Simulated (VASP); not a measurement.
Level of theory: PBE GGA, VASP's PBE PAW potentials (set 64) (plane waves; VASP 6.6.1).

Input for VASP

### KPOINTS
```
Automatic mesh
0
Gamma
9 9 1
0 0 0
```

File POSCAR:
```
Ag(100) slab
1
    2.9327064093     0.0000000000     0.0000000000
    0.0000000000     2.9327064093     0.0000000000
    0.0000000000     0.0000000000    27.6531988308
Ag
6
Direct
  0.0000000000   0.5000000000   0.3134490425
  0.5000000000   1.0000000000   0.3865825800
  0.0000000000   0.5000000000   0.4620946981
  0.5000000000   1.0000000000   0.5379053019
  1.0000000000   0.5000000000   0.6134174200
  0.5000000000   1.0000000000   0.6865509575
```

### INCAR
```
! general
SYSTEM   =  Ag(100) slab
PREC     =  Normal
ENCUT    =  400
LREAL    =  .False.
LASPH    =  .True.

! electronic loop
EDIFF    =  1E-6
NELM     =  100
NELMIN   =  4
ALGO     =  Normal
LMAXMIX  =  4

! smearing
ISMEAR   =  1
SIGMA    =  0.1

! functional
GGA      =  PE

! output
LWAVE    =  .False.
LCHARG   =  .False.
LORBIT   =  11
LVHAR    =  .True.

! other
LDIPOL   =  .True.
IDIPOL   =  3
DIPOL    =  0.5 0.5 0.5
```

POTCAR, in this order: Ag (PBE.64 set). Program: vasp_std. Read from the step before: WAVECAR.

### Question
What will the output report for the number of irreducible k-points (NKPTS), largest plane-wave count, number of space-group operations, FFT grid (NGX, NGY, NGZ)?

### Answer

The number of irreducible k-points (NKPTS) comes out as 15, the largest plane-wave count comes out as 4341 and the number of space-group operations is 16. The FFT grid (NGX, NGY, NGZ) is 14 × 14 × 140.

The cell is a thin slab with vacuum, built from Ag (fcc): (100) face.
